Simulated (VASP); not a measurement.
# Zr3Zn (P4/mmm) in VASP: single point with PBE

Aim: the single point of Zr3Zn with PBE.

All numbers are computed with VASP 6.6.1; they aren't measurements. Logs are shortened: lines on timing, memory, paths and dates and some standing lists are left out, and cuts for length are marked.

### Step 1. The cell of the first run

Symmetry: P4/mmm, No. 123, tetragonal system. Conventional cell: a = 4.509 Å, b = 4.509 Å, c = 3.936 Å, α = 90.00°, β = 90.00°, γ = 90.00°. Zn (site symmetry 4/mmm) has 12 Zr at 2.99 to 3.19 Å and 2 Zn at 3.94 Å within 4.0 Å. Zr (site symmetry 4/mmm) has 10 Zr at 2.99 to 3.94 Å and 4 Zn at 3.19 Å within 4.0 Å. Within 4.0 Å of Zr (site symmetry mmm) lie 4 Zn at 2.99 Å and 10 Zr at 2.99 to 3.94 Å.

### Step 2. Single point, PBE

INCAR

```
PREC = Accurate ; ENCUT = 500
EDIFF = 1E-6 ; ISMEAR = -1
SIGMA = 0.0551 ; LREAL = F
LASPH = T ; NELM = 120
ALGO = Normal ; ISIF = 2
LWAVE = F ; LCHARG = F
GGA = PE ; NBANDS = 32
GGA_COMPAT = F
```

KPOINTS

```
regular mesh
0
Gamma
  8 8 9
```

POSCAR

```
Zr3Zn
1.0
    4.5089570000      0.0000000000      0.0000000000
    0.0000000000      4.5089570000      0.0000000000
    0.0000000000      0.0000000000      3.9362030000
Zn Zr
1 3
Direct
    0.0000000000      0.0000000000      0.0000000000
    0.5000000000      0.5000000000      0.0000000000
    0.0000000000      0.5000000000      0.5000000000
    0.5000000000      0.0000000000      0.5000000000
```

Potentials or basis: VASP PAW PBE potentials, release 64 (Zn, Zr_sv).

Started as:

```bash
$ cat potpaw_PBE.64/Zn/POTCAR potpaw_PBE.64/Zr_sv/POTCAR > POTCAR
$ mpirun -np 1 vasp_std > vasp.out
```

OUTCAR:

```text
PREC = Accurate
   ENCUT = 500
   EDIFF = 1E-6
   ISMEAR = -1
   LREAL = F
   LASPH = T
   NELM = 120
   ISIF = 2
   GGA = PE

 ion  position               nearest neighbor table
   1  0.000  0.000  0.000-   3 2.99   4 2.99   3 2.99   4 2.99   3 2.99   3 2.99   4 2.99   4 2.99
                             2 3.19   2 3.19   2 3.19   2 3.19
   2  0.500  0.500  0.000-   3 2.99   4 2.99   3 2.99   4 2.99   4 2.99   4 2.99   3 2.99   3 2.99
                             1 3.19   1 3.19   1 3.19   1 3.19
   3  0.000  0.500  0.500-   1 2.99   2 2.99   1 2.99   2 2.99   1 2.99   1 2.99   2 2.99   2 2.99
                             4 3.19   4 3.19   4 3.19   4 3.19
   4  0.500  0.000  0.500-   1 2.99   2 2.99   1 2.99   2 2.99   2 2.99   2 2.99   1 2.99   1 2.99
                             3 3.19   3 3.19   3 3.19   3 3.19

  LATTYP: Found a simple tetragonal cell.
 ALAT       =     4.5089570000
 C/A-ratio  =     0.8729741712

  Lattice vectors:

 A1 = (   4.5089570000,   0.0000000000,   0.0000000000)
 A2 = (   0.0000000000,   4.5089570000,   0.0000000000)
 A3 = (   0.0000000000,   0.0000000000,   3.9362030000)

Analysis of symmetry for initial positions (statically):
=====================================================================
 Subroutine PRICEL returns:
 Original cell was already a primitive cell.

 Routine SETGRP: Setting up the symmetry group for a
 simple tetragonal supercell.

 Subroutine GETGRP returns: Found 16 space group operations
 (whereof 16 operations were pure point group operations)
 out of a pool of 16 trial point group operations.

The static configuration has the point symmetry D_4h.

Analysis of symmetry for dynamics (positions and initial velocities):
=====================================================================
 Subroutine PRICEL returns:
 Original cell was already a primitive cell.

 Routine SETGRP: Setting up the symmetry group for a
 simple tetragonal supercell.

 Subroutine GETGRP returns: Found 16 space group operations
 (whereof 16 operations were pure point group operations)
 out of a pool of 16 trial point group operations.

The dynamic configuration has the point symmetry D_4h.

 Subroutine INISYM returns: Found 16 space group operations
 (whereof 16 operations are pure point group operations),
 and found     1 'primitive' translations

----------------------------------------------------------------------------------------

                                     Primitive cell

  volume of cell :      80.0257

  direct lattice vectors                    reciprocal lattice vectors
     4.508957000  0.000000000  0.000000000     0.221780780  0.000000000  0.000000000
     0.000000000  4.508957000  0.000000000     0.000000000  0.221780780  0.000000000
     0.000000000  0.000000000  3.936203000     0.000000000  0.000000000  0.254051938

  length of vectors
     4.508957000  4.508957000  3.936203000     0.221780780  0.221780780  0.254051938

  position of ions in fractional coordinates (direct lattice)
     0.000000000  0.000000000  0.000000000
     0.500000000  0.500000000  0.000000000
     0.000000000  0.500000000  0.500000000
     0.500000000  0.000000000  0.500000000

  ion indices of the primitive-cell ions
   primitive index   ion index
                 1           1
                 2           2
                 3           3
                 4           4

----------------------------------------------------------------------------------------

 KPOINTS: regular mesh

Automatic generation of k-mesh.
 Grid dimensions read from file:
 generate k-points for:    8    8    9

 Generating k-lattice:

  Cartesian coordinates                     Fractional coordinates (reciprocal lattice)
     0.027722597  0.000000000  0.000000000     0.125000000  0.000000000  0.000000000
     0.000000000  0.027722597  0.000000000     0.000000000  0.125000000  0.000000000
     0.000000000  0.000000000  0.028227993     0.000000000  0.000000000  0.111111111

  Length of vectors
     0.027722597  0.027722597  0.028227993

  Shift w.r.t. Gamma in fractional coordinates (k-lattice)
     0.000000000  0.000000000  0.000000000

 Subroutine IBZKPT returns following result:
 ===========================================

 Found     75 irreducible k-points:

 Following reciprocal coordinates:
            Coordinates               Weight
  0.000000  0.000000  0.000000      1.000000
  0.125000  0.000000  0.000000      4.000000
  0.250000  0.000000  0.000000      4.000000
  0.375000  0.000000  0.000000      4.000000
  0.500000  0.000000  0.000000      2.000000
  0.125000  0.125000  0.000000      4.000000
[... 16 lines left out ...]
  0.375000  0.125000  0.111111     16.000000
  0.500000  0.125000  0.111111      8.000000
 [... further k-points ...]
   k-points           NKPTS =     75   k-points in BZ     NKDIM =     75   number of bands    NBANDS=     32
   number of dos      NEDOS =    301   number of ions     NIONS =      4
   total plane-waves  NPLWV =  38880
   dimension x,y,z NGX =    36 NGY =   36 NGZ =   30
   dimension x,y,z NGXF=    72 NGYF=   72 NGZF=   60
   ions per type =               1   3
   NGX,Y,Z   is equivalent  to a cutoff of  13.27, 13.27, 12.67 a.u.
   NGXF,Y,Z  is equivalent  to a cutoff of  26.55, 26.55, 25.34 a.u.
 SYSTEM =  unknown system
   PREC   = accura    normal or accurate (medium, high low for compatibility)
   ISTART =      0    job   : 0-new  1-cont  2-samecut
   ICHARG =      2    charge: 1-file 2-atom 10-const
   ISPIN  =      1    spin polarized calculation?
   LNONCOLLINEAR =      F non collinear calculations
   LSORBIT =      F    spin-orbit coupling
   LASPH  =      T    aspherical Exc in radial PAW
   ENCUT  =  500.0 eV  36.75 Ry    6.06 a.u.   8.22  8.22  7.18*2*pi/ulx,y,z
   NELM   =    120;   NELMIN=  2; NELMDL= -5     # of ELM steps
   EDIFF  = 0.1E-05   stopping-criterion for ELM
   LREAL  =      F    real-space projection
   EDIFFG = 0.1E-04   stopping-criterion for IOM
   NSW    =      0    number of steps for IOM
   IBRION =     -1    ionic relax: 0-MD 1-quasi-New 2-CG
   NFREE  =      0    steps in history (QN), initial steepest desc. (CG)
   ISIF   =      2    stress and relaxation
   ISYM   =      2    0-nonsym 1-usesym 2-fastsym
   POTIM  = 0.5000    time-step for ionic-motion
   TEBEG  =    0.0;   TEEND  =   0.0 temperature during run
   PSTRESS=    0.0 pullay stress
   NELECT =      48.0000    total number of electrons
   NUPDOWN=      -1.0000    fix difference up-down
   EMIN   =  10.00;   EMAX   =-10.00  energy-range for DOS
   EFERMI =   0.00;   METHOD = LEGACY
   ISMEAR =    -1;   SIGMA  =   0.06  broadening in eV -4-tet -1-fermi 0-gaus
   EFERMI_NEDOS =   21; number of points for ismear=-14 and -15
   IALGO  =     38    algorithm
   IMIX   =      4    mixing-type and parameters
     AMIX     =   0.40;   BMIX     =  1.00
     AMIX_MAG =   1.60;   BMIX_MAG =  1.00
  volume/ion in A,a.u.               =      20.01       135.01
  Fermi-wavevector in a.u.,A,eV,Ry     =   1.380634  2.609021 25.934763  1.906151
  Thomas-Fermi vector in A             =   2.505493
   LORBIT       =      0    0 simple, 1 ext, 2 COOP (PROOUT), +10 PAW based schemes
   GGA     = PE    functional components
   LHFCALC =     F    Hartree Fock is set to
   AEXX    =    0.0000 exact exchange contribution
   IVDW    =     0    specifies the selected vdW correction
   LEPSILON=     F    determine dielectric tensor
   LRPA    =     F    only Hartree local field effects (RPA)
 non-spin polarized calculation
  energy-cutoff  :      500.00
  volume of cell :       80.03
 maximum number of plane-waves:      2058
 NGX is ok and might be reduce to    36
   NGX = 17   NGY = 17   NGZ = 15

 number of electron      48.0000014 magnetization

 Free energy of the ion-electron system (eV)
  ---------------------------------------------------
  ext. energy  EPLUGINS =         0.00000000
  ---------------------------------------------------
  free energy    TOTEN  =       -27.04069418 eV

  energy without entropy =      -27.00158846  energy(sigma->0) =      -27.02114132

 E-fermi :   8.1833     XC(G=0): -11.4437

 val. band max:        8.1790572115   @ k =   0.3750   0.0000   0.3333
 cond. band min:       8.1842296356   @ k =   0.1250   0.1250   0.4444
 fundamental gap:      0.0051724241
 Fermi energy:         8.1833427780

 k-point     1 :       0.0000    0.0000    0.0000
  band No.  band energies     occupation
      1     -40.2919      2.00000
      2     -40.1124      2.00000
      3     -39.9413      2.00000
      4     -18.7866      2.00000
      5     -18.7866      2.00000
      6     -18.6593      2.00000
[... 24 lines left out ...]
     31      12.1584      0.00000
     32      13.2953      0.00000

 k-point     2 :       0.1250    0.0000    0.0000
  band No.  band energies     occupation
      1     -40.2844      2.00000
      2     -40.1164      2.00000
      3     -39.9450      2.00000
      4     -18.7730      2.00000
      5     -18.7510      2.00000
      6     -18.6405      2.00000
[... 24 lines left out ...]
     31      12.3575      0.00000
     32      13.1542      0.00000

 k-point     3 :       0.2500    0.0000    0.0000
  band No.  band energies     occupation
      1     -40.2637      2.00000
      2     -40.1288      2.00000
      3     -39.9538      2.00000
      4     -18.7371      2.00000
      5     -18.6485      2.00000
      6     -18.5898      2.00000
[... 24 lines left out ...]
     31      12.4591      0.00000
     32      12.6403      0.00000

 k-point     4 :       0.3750    0.0000    0.0000
  band No.  band energies     occupation
      1     -40.2356      2.00000
      2     -40.1489      2.00000
      3     -39.9623      2.00000
      4     -18.6956      2.00000
      5     -18.5273      2.00000
      6     -18.4930      2.00000
[... 24 lines left out ...]
     31      11.6234      0.00000
     32      11.7314      0.00000

 k-point     5 :       0.5000    0.0000    0.0000
  band No.  band energies     occupation
      1     -40.2175      2.00000
      2     -40.1637      2.00000
      3     -39.9658      2.00000
      4     -18.6759      2.00000
      5     -18.4950      2.00000
      6     -18.3398      2.00000
[... 584 lines left out ...]
     31      12.2330      0.00000
     32      12.8925      0.00000

 k-point    22 :       0.2500    0.1250    0.1111
  band No.  band energies     occupation
      1     -40.2508      2.00000
      2     -40.1304      2.00000
      3     -39.9643      2.00000
      4     -18.7532      2.00000
      5     -18.6166      2.00000
      6     -18.5059      2.00000
[... 24 lines left out ...]
     31      12.2098      0.00000
     32      12.4617      0.00000

 k-point    23 :       0.3750    0.1250    0.1111
  band No.  band energies     occupation
      1     -40.2241      2.00000
      2     -40.1487      2.00000
      3     -39.9730      2.00000
      4     -18.7072      2.00000
      5     -18.5338      2.00000
      6     -18.4298      2.00000
[... 24 lines left out ...]
     31      11.9807      0.00000
     32      12.1993      0.00000

 k-point    24 :       0.5000    0.1250    0.1111
  band No.  band energies     occupation
      1     -40.2062      2.00000
      2     -40.1632      2.00000
      3     -39.9766      2.00000
      4     -18.6792      2.00000
      5     -18.4614      2.00000
      6     -18.4308      2.00000
[... 24 lines left out ...]
     31      11.5067      0.00000
     32      12.0646      0.00000

 [... further k-points ...]

------------------------ aborting loop because EDIFF is reached ----------------------------------------

  FORCE on cell =-STRESS in cart. coord.  units (eV):
  Direction    XX          YY          ZZ          XY          YZ          ZX
  --------------------------------------------------------------------------------------
  -------------------------------------------------------------------------------------
  Total        0.5144927      0.5144927      3.5823322      0.0000000      0.0000000      0.0000000
  in kB       10.3005437     10.3005437     71.7210698      0.0000000      0.0000000      0.0000000
  external PRESSURE =      30.7740524 kB  Pullay stress =       0.0000000 kB

 VOLUME and BASIS-vectors are now :
 -----------------------------------------------------------------------------
  energy-cutoff  :      500.00
  volume of cell :       80.03
      direct lattice vectors                 reciprocal lattice vectors
     4.508957000  0.000000000  0.000000000     0.221780780  0.000000000  0.000000000
     0.000000000  4.508957000  0.000000000     0.000000000  0.221780780  0.000000000
     0.000000000  0.000000000  3.936203000     0.000000000  0.000000000  0.254051938

 POSITION                                       TOTAL-FORCE (eV/Angst)
 -----------------------------------------------------------------------------------
      0.00000      0.00000      0.00000         0.000000      0.000000      0.000000
      2.25448      2.25448      0.00000         0.000000      0.000000      0.000000
      0.00000      2.25448      1.96810         0.000000      0.000000      0.000000
      2.25448      0.00000      1.96810         0.000000      0.000000      0.000000
 -----------------------------------------------------------------------------------
    total drift:                                0.000000      0.000000      0.000000

  FREE ENERGIE OF THE ION-ELECTRON SYSTEM (eV)
  ---------------------------------------------------
  free  energy   TOTEN  =       -27.0406941802 eV

  energy  without entropy=      -27.0015884579  energy(sigma->0) =      -27.02114132
```

It took 2.2 min on 1 thread of Intel Xeon (Emerald Rapids), shared host; peak memory 0.29 GiB.

What came out:

| Property | Result |
| --- | --- |
| Free energy | -27.0407 eV |
| Pressure | 3.1 GPa |
| Band gap on the k mesh | zero (bands 24 and 25 overlap by 0.57 eV) |

Stress tensor (GPa, compression positive):
```
1.03 0.00 0.00
0.00 1.03 0.00
0.00 0.00 7.17
```

Levels at points of the mesh, in eV from the Fermi level:
| k point | band 21 | band 22 | band 23 | band 24 | band 25 | band 26 | band 27 | band 28 |
| --- | --- | --- | --- | --- | --- | --- | --- | --- |
| (0.00, 0.00, 0.00) | -1.55 | -1.22 | -1.22 | -1.22 | 1.59 | 1.59 | 2.89 | 2.89 |
| (0.50, 0.00, 0.00) | -1.37 | -0.97 | -0.26 | 0.12 | 0.77 | 0.91 | 1.45 | 1.65 |
| (0.50, 0.50, 0.00) | -1.17 | -0.67 | -0.30 | -0.30 | 0.45 | 1.52 | 1.52 | 1.86 |

Caveat: the stress differs along the axes, from 1 to 7 GPa.
